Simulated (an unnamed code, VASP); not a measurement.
# Cross-check of MoS2 (armchair MoS2 ribbon N=6 bare edges) between VASP and the unnamed code

One calculation is typed for both programs; each brings its own data sets. How far apart do they land? Of the first pair: The structure shown is the start of the unnamed-code relaxation below; VASP solves that cell, so the two are compared at the walk's first step.

Program: the unnamed code. Level of theory: plane waves, with VASP 6.6.1 beside it; PBE. Results are calculated unless marked as measured.

## (1) Starting point

The cell holds 18 atoms: 6 Mo and 12 S. Cell: a = 14.950 Å, b = 10.120 Å, c = 5.508 Å, α = 90.0°, β = 90.0°, γ = 90.0°. Vacuum lies along a and b. The structure's axis is c.

## (2) the unnamed code: relaxation, PBE

The unnamed code runs on its default PAW (the set named soft_2) files.

The two programs are compared at the cell with which this relaxation starts, whose forces are those of its first step.

input.yaml reads:

```yaml
crystal:
  lattice:
    - [14.95, 0.0, 0.0]
    - [0.0, 10.12, 0.0]
    - [0.0, 0.0, 5.5079215681]
  atoms:
    - { symbol: Mo, position: [0.234113712, 0.5, 0.0], spin: 0.3 }
    - { symbol: Mo, position: [0.446822742, 0.5, 0.0] }
    - { symbol: Mo, position: [0.659531773, 0.5, 0.0] }
    - { symbol: S, position: [0.234113712, 0.654150198, 0.333333333] }
    - { symbol: S, position: [0.234113712, 0.345849802, 0.333333333] }
    - { symbol: S, position: [0.446822742, 0.654150198, 0.333333333] }
    - { symbol: S, position: [0.446822742, 0.345849802, 0.333333333] }
    - { symbol: S, position: [0.659531773, 0.654150198, 0.333333333] }
    - { symbol: S, position: [0.659531773, 0.345849802, 0.333333333] }
    - { symbol: Mo, position: [0.340468227, 0.5, 0.5] }
    - { symbol: Mo, position: [0.553177258, 0.5, 0.5] }
    - { symbol: Mo, position: [0.765886288, 0.5, 0.5], spin: 0.3 }
    - { symbol: S, position: [0.340468227, 0.654150198, 0.833333333] }
    - { symbol: S, position: [0.340468227, 0.345849802, 0.833333333] }
    - { symbol: S, position: [0.553177258, 0.654150198, 0.833333333] }
    - { symbol: S, position: [0.553177258, 0.345849802, 0.833333333] }
    - { symbol: S, position: [0.765886288, 0.654150198, 0.833333333] }
    - { symbol: S, position: [0.765886288, 0.345849802, 0.833333333] }
magnetization:
  spin_polarized: true
kpoints:
  mp_grid: { grid: [1, 1, 15] }
scf:
  occupations: { method: fermi_dirac, width: 0.05 }
hamiltonian:
  xc: pbe
relax:
  cell: { fix: [a, b, alpha, beta, gamma] }
  max_steps: 45
  f_tol: 0.03
```

Run with:

```
$ dft run input.yaml --threads 4 --pin off --max-ram 16384MiB --backend cpu --events-out ev --progress --plain --runs-dir out
```

Numbers of over 12 decimals in the logs are rounded to 6 here.

Log:

```text
Engine: dft, aarch64-unknown-linux-gnu
Pseudopotentials: kind: paw
Pseudopotential: Mo, paw, valence charge 14, recommended cutoff 420 eV (normal), Mo.paw
Pseudopotential: S, paw, valence charge 6, recommended cutoff 420 eV (normal), S.paw
Functional definition: PBE
  parameter kappa = 0.804
  parameter beta = 0.066725
  exchange = pbe_x(kappa = kappa, mu = beta*pi^2/3)
  correlation = pbe_c(beta = beta)
Crystal: 18 atoms, lattice volume = 833.315 Å³
Basis set: ecut = 420 eV, 16231 PW (Γ), exchange–correlation on 200×144×80 points (8 copies of the dense FFT grid, shifted against one another)
Bands: 97, of which v1, the nominal top of the filled ones, is band 78 counted from 1 (77 counted from 0)
Symmetry: 4 space group operations
Space group: Pmc21 (ITA 26), of the structure as read, at distance tolerance 9.4e-5 Å
Magnetic group: BNS 26.66 (UNI 164), of the structure as read, at distance tolerance 9.4e-5 Å
k-points: 8 of 15 (time reversal used)
Non-local potential: Mo, projectors of the file, l = 0: 3, l = 1: 2, l = 2: 2, l = 3: 1
Non-local potential: S, projectors of the file, l = 0: 2, l = 1: 2, l = 2: 2
PAW form: soft (Blöchl's): semilocal exchange-correlation on the pseudo side does not see the compensation charge
PAW one-centre angular grid: Mo, 590 points (default); XC on 64 Gauss nodes
PAW one-centre angular grid: S, 110 points (default); XC on 64 Gauss nodes
Initial density: superposition of atomic densities (neutral atoms: chi_scale 0, normalization atom)
Starting moments: Σ|m| = 0.6 μB on 2 of 18 sites
Initial wavefunctions: pseudopotential atomic-orbital guess
Functional: x = pbe(κ = 0.804, μ = 0.219515), c = pbe(β = 0.066725)
SCF iter   1: F=—  HF=-40577.966667 eV  |F-HF|=—  |Δ(HF+E_count)|=         —  Δρ=2.91e-2 (↑2.91e-2 ↓2.82e-2)  dr2=4.82e1  dr2_m=9.08e-3  M=0.129 μB ∫|m|=0.545 μB  β_m=0.30  ethr=3.10e-3  ⟨swp⟩=8.1  Hψ=6870  notcnv=0
Mixer restart at iter 1: flushing history
preconditioner: auto → LDOS  [metal: Δε(μ)=0.085 eV  Ē_g=7.898 eV  σ=0.050 eV  W_gap=0.40  n_scr=116 (ndim 8)  ℏωp=13.4 eV  f_vac=0.508  D(μ)=2.43/eV (n_scr^D=4)]
spin=Collinear: LDOS preconditioning applied to the charge; magnetization (m = ρ↑ − ρ↓) channel mixes plain (no charge-response kernel on spin).
SCF iter   2: F=—  HF=-40569.508088 eV  |F-HF|=—  |Δ(HF+E_count)|=    8.46e0  Δρ=1.14e-2 (↑1.14e-2 ↓1.09e-2)  dr2=7.93e0  dr2_m=5.54e-3  M=0.043 μB ∫|m|=0.557 μB  β_m=0.33  ethr=3.10e-3  ⟨swp⟩=3.0  Hψ=3431  notcnv=0  defer=87
preconditioner: auto → Resta (q_TF=auto, 2.064 Å⁻¹)  ε∞=4.5  [insulator: Δε(μ)=0.226 eV  Ē_g=7.113 eV  σ=0.050 eV  W_gap=0.80  n_scr=116 (ndim 8)  ℏωp=13.4 eV  f_vac=0.516  D(μ)=0.99/eV (n_scr^D=2)  ε∞_Penn≈4.5  vacuum switching on, ρ_ref=3.7e-3 e/Å³]
spin=Collinear: Resta preconditioning applied to the charge; magnetization (m = ρ↑ − ρ↓) channel mixes plain (no charge-response kernel on spin).
SCF iter   3: F=—  HF=-40568.686879 eV  |F-HF|=—  |Δ(HF+E_count)|=   8.21e-1  Δρ=7.29e-3 (↑7.29e-3 ↓7.28e-3)  dr2=1.85e0  dr2_m=2.41e-3  M=0.069 μB ∫|m|=0.526 μB  β_m=0.42  ethr=3.10e-3  ⟨swp⟩=3.2  Hψ=2568  notcnv=0  defer=72
SCF iter   4: F=—  HF=-40568.362984 eV  |F-HF|=—  |Δ(HF+E_count)|=   3.24e-1  Δρ=3.94e-3 (↑3.87e-3 ↓3.94e-3)  dr2=6.43e-1  dr2_m=9.98e-4  M=0.067 μB ∫|m|=0.477 μB  β_m=0.49  ethr=1.18e-3  ⟨swp⟩=2.9  Hψ=2296  notcnv=0  defer=72
SCF iter   5: F=—  HF=-40568.355601 eV  |F-HF|=—  |Δ(HF+E_count)|=   7.38e-3  Δρ=2.60e-3 (↑2.60e-3 ↓2.56e-3)  dr2=4.92e-1  dr2_m=6.15e-4  M=0.042 μB ∫|m|=0.421 μB  β_m=0.42  ethr=4.12e-4  ⟨swp⟩=3.0  Hψ=2606  notcnv=0  defer=76
SCF iter   6: F=—  HF=-40568.313988 eV  |F-HF|=—  |Δ(HF+E_count)|=   4.16e-2  Δρ=7.75e-4 (↑7.34e-4 ↓7.75e-4)  dr2=2.36e-2  dr2_m=3.96e-4  M=0.046 μB ∫|m|=0.381 μB  β_m=0.52  ethr=3.16e-4  ⟨swp⟩=2.8  Hψ=2160  notcnv=0  defer=80
SCF iter   7: F=—  HF=-40568.318760 eV  |F-HF|=—  |Δ(HF+E_count)|=         —  Δρ=5.87e-4 (↑5.87e-4 ↓5.35e-4)  dr2=6.39e-3  dr2_m=1.59e-3  M=0.020 μB ∫|m|=0.236 μB  β_m=0.52  ethr=1.51e-5  ⟨swp⟩=2.1  Hψ=2441  notcnv=0  defer=80
SCF iter   8: F=—  HF=-40568.319540 eV  |F-HF|=—  |Δ(HF+E_count)|=   7.80e-4  Δρ=3.71e-4 (↑3.71e-4 ↓3.37e-4)  dr2=1.65e-3  dr2_m=7.60e-4  M=0.015 μB ∫|m|=0.185 μB  β_m=0.76  ethr=4.09e-6  ⟨swp⟩=1.8  Hψ=1976  notcnv=0  defer=80
SCF iter   9: F=—  HF=-40568.320163 eV  |F-HF|=—  |Δ(HF+E_count)|=   6.23e-4  Δρ=1.46e-4 (↑1.46e-4 ↓1.27e-4)  dr2=2.86e-4  dr2_m=1.15e-4  M=0.007 μB ∫|m|=0.084 μB  β_m=0.86  ethr=1.06e-6  ⟨swp⟩=2.0  Hψ=2549  notcnv=0  defer=80
SCF iter  10: F=—  HF=-40568.320238 eV  |F-HF|=—  |Δ(HF+E_count)|=   7.49e-5  Δρ=6.75e-5 (↑5.42e-5 ↓6.75e-5)  dr2=1.25e-5  dr2_m=2.65e-5  M=0.003 μB ∫|m|=0.042 μB  β_m=0.93  ethr=1.83e-7  ⟨swp⟩=2.0  Hψ=2771  notcnv=0  defer=80
[...]
SCF 6 converged in 9 iterations: F = -40569.043998 eV  dr2 = 2.33e-7
relax step   6: F+E_penalty+E_count = -40569.04399774 eV  Δ(F+E_penalty+E_count) = -1.056e-3 eV  max|allowed force component| = 1.118e-2 eV/Å  Δτ_max = 0.0056 Å  P = +0.019 GPa  Ω = 823.886 Å³  energy of the carried Pulay correction = +3.834e-4 eV  fix = [a, b, alpha, beta, gamma]  reactions: a -0.007, b +0.041 GPa  (9 SCF iters, dr2 threshold 2.52e-7 eV, accepted)
[...]
SCF iter   8: F=-40569.043623 eV  HF=-40569.043623 eV  |F-HF|=1.16e-10  |Δ(HF+E_count)|=  2.18e-11  Δρ=3.49e-8 (↑3.49e-8 ↓3.44e-8)  dr2=1.18e-10  dr2_m=1.25e-15  M=-0.000 μB ∫|m|=0.000 μB  ethr=1.00e-12  ⟨swp⟩=2.0  Hψ=4176  notcnv=0
the starting moments were not kept: the SCF closed with an absolute magnetisation of 2.4e-7 μB, where they sum to 0.6 μB in size (2 sites). That is at most 0.1 of that sum. Measured as dr2_m measures the in/out step, that magnetisation stands 2.5e-15 eV from none, at or under the dr2_threshold of 1.8e-10 eV: it is no larger than a step whose dr2_m would equal this threshold.
SCF 7 converged in 8 iterations: F = -40569.043623 eV  dr2 = 1.18e-10
relax step   7: F+E_penalty+E_count = -40569.04362304 eV  Δ(F+E_penalty+E_count) = +3.747e-4 eV  max|allowed force component| = 1.124e-2 eV/Å  Δτ_max = 0.0000 Å  P = +0.020 GPa  Ω = 823.886 Å³  fix = [a, b, alpha, beta, gamma]  reactions: a -0.006, b +0.042 GPa  stress off target by 2.37e-2 GPa on what of the cell is left free  SCF on the basis re-selected at this cell (its energy is not comparable with the rows above)  (8 SCF iters)
basis re-selected at this cell: Δ(F+E_penalty+E_count) = +3.747e-4 eV, ΔP = +0.000 GPa vs the last step (what re-selecting the basis moved, of the pressure what is left beyond the Pulay correction that the steps carried, after the strain that the cell walked since its last selection, with what the two solves' SCF thresholds leave and, on support functions, any second-order correction that the steps lacked; it is no m [...]
SCF converged after 8 iterations
Magnetization: -0.0000 μB (78.0000 up, 78.0000 down)
Absolute magnetization: 0.0000 μB (∫|ρ↑−ρ↓|, with the PAW one-centre terms)
Spin contamination: 0.0000 ħ² per cell (⟨S²⟩ above its minimum at these occupations)
Per-site moments (μB) at R_I (Å): [(-2.9004173492437038e-8, 0.944738), (1.3618797867074896e-9, 0.993143), (2.3587191968057716e-8, 0.978512), (3.804879495178591e-9, 0.944738), (3.804879463057967e-9, 0.944738), (-1.5847882276098958e-9, 0.993143), (-1.584788227284708e-9, 0.993143), (6.4359255290454e-10, 0.978512), (6.435926509338047e-10, 0.978512), (2.3587191871668238e-8, 0.978512), (1.3618798352192546e-9, 0.993143), (-2.9004173538698183e-8, 0.944738), (6.43592533673862e-10, 0.978512), (6.435925749480682e-10, 0.978512), (-1.5847882507748944e-9, 0.993143), (-1.584788165652555e-9, 0.993143), (3.804879482184916e-9, 0.944738), (3.804879527086333e-9, 0.944738)]
Free energy (F): -40569.043623 eV
Harris-Foulkes:  -40569.043623 eV  (|F-HF|=1.16e-10)
Internal energy: -40569.037482 eV  (E = F + TS)
E sigma→0 (E₀):  -40569.040552 eV
Entropy (-TS):   -0.006141 eV (-0.341 meV/atom)
Fermi energy:    1.035329 eV
--- Per-component energies (eV) ---
  E_band       = -2421.725842
  E_kinetic    = 3923.573147
  E_local      = -42285.123026  (includes V_loc(G=0)·N_el)
  E_nonlocal   = 1198.463348
  E_hartree    = 19039.166007
  E_xc         = -2261.048773
  E_vxc        = -2415.891612  (∫ρ·V_xc dr)
  E_paw        = -26409.937935  (= ΣΔE_a)
  E_vpaw       = -921.079953  (= ΣTr[D̂ρ^β])
  E_aug_tail   = 0.000261  (compensation charges beyond the density's cutoff)
  E_ewald      = 6225.869490
  E_smearing   = -0.006141  (= −TS)
  E_closure    = 0.000000  (closes the sum)
  Σ components = -40569.043623   (vs F -40569.043623, Δ=0.00e0)
--- Forces (eV/Å), atoms counted from 1 ---
  atom   1  Mo    -0.00809912     0.00000000     0.00445484
  atom   2  Mo     0.00072948     0.00000000     0.00156837
  atom   3  Mo     0.01124069     0.00000000    -0.00074005
  atom   4  S      0.00466879    -0.00319961     0.00016584
  atom   5  S      0.00466879     0.00319961     0.00016584
  atom   6  S      0.00465323    -0.00009389    -0.00112457
  atom   7  S      0.00465323     0.00009389    -0.00112457
  atom   8  S      0.00022429     0.00177043    -0.00168442
  atom   9  S      0.00022429    -0.00177043    -0.00168442
  atom  10  Mo    -0.01124069     0.00000000    -0.00074005
  atom  11  Mo    -0.00072948    -0.00000000     0.00156837
  atom  12  Mo     0.00809912    -0.00000000     0.00445484
  atom  13  S     -0.00022429     0.00177043    -0.00168442
  atom  14  S     -0.00022429    -0.00177043    -0.00168442
  atom  15  S     -0.00465323    -0.00009389    -0.00112457
  atom  16  S     -0.00465323     0.00009389    -0.00112457
  atom  17  S     -0.00466879    -0.00319961     0.00016584
  atom  18  S     -0.00466879     0.00319961     0.00016584
  max |Σ_I F_I| component: 6.28e-6 eV/Å
--- Stress (GPa, compression-positive) ---
       -0.006264      -0.000000      -0.000000
       -0.000000       0.041586      -0.000000
       -0.000000      -0.000000       0.023745
  P = ⅓ Tr σ = 0.0197 GPa (0.197 kbar)
--- Relaxed structure (6 steps of the walk, 6 accepted, 1 SCFs on fresh bases) ---
  F+E_penalty+E_count = -40569.04362304 eV   max|allowed force component| = 1.124e-2 eV/Å   (the final SCF, on the basis selected at the relaxed cell)
  cell:  # Å, volume = 823.8863 Å³
    - [14.95, 0.0, 0.0]
    - [0.0, 10.12, 0.0]
    - [0.0, 0.0, 5.445598]
  atoms:
    - { symbol: Mo, position: [0.245680, 0.5, 0.019568] }
    - { symbol: Mo, position: [0.446487, 0.5, -0.00551927] }
    - { symbol: Mo, position: [0.665678, 0.5, 0.008887] }
    - { symbol: S, position: [0.227561, 0.653533, 0.324526] }
    - { symbol: S, position: [0.227561, 0.346467, 0.324526] }
    - { symbol: S, position: [0.443735, 0.651834, 0.334771] }
    - { symbol: S, position: [0.443735, 0.348166, 0.334771] }
    - { symbol: S, position: [0.658452, 0.658479, 0.329235] }
    - { symbol: S, position: [0.658452, 0.341521, 0.329235] }
    - { symbol: Mo, position: [0.334322, 0.5, 0.508887] }
    - { symbol: Mo, position: [0.553513, 0.5, 0.494481] }
    - { symbol: Mo, position: [0.754320, 0.5, 0.519568] }
    - { symbol: S, position: [0.341548, 0.658479, 0.829235] }
    - { symbol: S, position: [0.341548, 0.341521, 0.829235] }
    - { symbol: S, position: [0.556265, 0.651834, 0.834771] }
    - { symbol: S, position: [0.556265, 0.348166, 0.834771] }
    - { symbol: S, position: [0.772439, 0.653533, 0.824526] }
    - { symbol: S, position: [0.772439, 0.346467, 0.824526] }
```

Wall time 5 min (4 threads of Arm Neoverse V2, shared host); peak memory 2.3 GiB.

In the SCF lines HF is the Harris–Foulkes energy and dr2 the Hartree energy of the density residual, in eV; the loop may stop once dr2 is under the threshold and the program's other checks hold. Hψ counts applications of the Hamiltonian.

(Continued in part 2 of 3.)

[Lines on the potential files, build, host, timing and source positions are cut from VASP's logs without a mark.]

[Logs are printed without paths, hosts, clocks, repeated set-up lines and the standing remarks that a program may print on its own settings, such as how far it seeks lower states.]

[Hosts, paths, dates, database ids (printed as entryN), source tags and the programs' standing remarks are cut or masked in the printed files.]

[VASP runs that did not converge can be left out without a line of their own.]
